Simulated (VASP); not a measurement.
A convergence study with VASP on SiC (wurtzite): one setting is varied, all else stays as given below, so the limit is that of these other settings.

```yaml
crystal:
  lattice:
    - [1.54000, -2.66736, 0.00000]
    - [1.54000, 2.66736, 0.00000]
    - [0.00000, 0.00000, 5.05000]
  atoms:
    - { symbol: Si, position: [0.66667, 0.33333, 0.50000] }
    - { symbol: Si, position: [0.33333, 0.66667, 0.00000] }
    - { symbol: C, position: [0.66667, 0.33333, 0.87500] }
    - { symbol: C, position: [0.33333, 0.66667, 0.37500] }
```

The numbers are results of PBE GGA, VASP's PBE PAW potentials (set 64) (plane waves; VASP 6.6.1), not measurements. The tightest run used: 700 eV cut-off, 7×7×4 Γ-centred mesh, Gaussian smearing of 0.010 eV, potentials Si C.

**Question.** The settings run are ENCUT = 300; ENCUT = 400; ENCUT = 500; ENCUT = 600; ENCUT = 700. From which on does the highest Γ mode stay within 1 cm⁻¹ of the tightest run?

**Answer.** From ENCUT = 500 on: it is off by 0.2 there and by no more than 1 in any finer run, while ENCUT = 400 is off by 2.5.
```
setting      highest Γ mode (cm⁻¹)  plane waves  difference judged (cm⁻¹)
-----------  ---------------------  -----------  ------------------------
ENCUT = 300                  833.8          525                       0.7
ENCUT = 400                  830.7          766                       2.5
ENCUT = 500                  833.0         1099                       0.2
ENCUT = 600                  833.1         1404                       0.0
ENCUT = 700                  833.1         1762                       0.0
```

Left out are rungs that failed or repeat a setting and relaxations that didn't move; long series are thinned to 24 rows.

The compound is SiC in the wurtzite structure, the rare 2H polytype. The cell was not relaxed at this level. The Γ modes are without LO–TO splitting, so the longitudinal optical modes of this polar crystal, which lie higher, are not what the table shows.
